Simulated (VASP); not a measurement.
Given:

```xyz
8
Lattice="3.4946 2.0176 3.1657 -3.4946 2.0176 3.1657 0.0000 -4.0352 3.1657" Properties=species:S:1:pos:R:3 pbc="T T T"
Ge     0.0000     0.0000     7.0076
Ge     0.0000     0.0000     2.4894
P      0.0000    -2.1089     3.7187
P      0.0000     2.1089     5.7784
P      1.8263     1.0544     3.7187
P     -1.8263    -1.0544     5.7784
P     -1.8263     1.0544     3.7187
P      1.8263    -1.0544     5.7784
```

Level of theory: LDA (Ceperley-Alder, Perdew-Zunger), VASP's LDA PAW potentials (set 64) (plane waves; VASP). Settings: 400 eV cut-off, 7×7×7 Γ-centred mesh, tetrahedra with Blöchl corrections, potentials Ge_d P.

Question: Tabulate the total density of states (states/eV per cell) against energy (eV; zero at the valence-band maximum or, without a gap, the Fermi level).

Answer: 
(E (eV), DOS (states/eV)): (-9.93, 2.50); (-9.34, 3.08); (-8.85, 2.09); (-8.26, 1.37); (-7.67, 1.66); (-7.18, 1.19); (-6.59, 2.34); (-6.00, 1.89); (-5.51, 2.73); (-4.92, 4.05); (-4.33, 4.20); (-3.84, 4.02); (-3.26, 5.02); (-2.67, 4.64); (-2.18, 3.44); (-1.59, 5.20); (-1.00, 1.77); (-0.51, 1.60); (0.08, 1.86); (0.67, 2.18); (1.16, 1.36); (1.75, 4.28)
Within 2 eV below the Fermi level the largest weight inside VASP's projection spheres is P p, then Ge p.

The structure comes from a computed database's GeP3 entry (R-3m); how it stands against other phases isn't given here. It was relaxed first, which changed the volume by -9 %.
